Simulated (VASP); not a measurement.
These are r2SCAN meta-GGA, VASP's PBE PAW potentials (set 64) (plane waves; VASP) values and carry that method's errors.

Gaps are without spin-orbit coupling.

Problem. Order these crystals (relaxed, except CaO, which is held at a = 4.81 Å) by band gap, smallest first: CaO, Fm-3m (225); MgSe, P6_3mc (186); BaTiO3, R3m (160); GaP, P6_3mc (186).

Solution. GaP, P6_3mc (186) (1.74 eV), BaTiO3, R3m (160) (2.75 eV), MgSe, P6_3mc (186) (3.36 eV), CaO, Fm-3m (225) (4.19 eV)
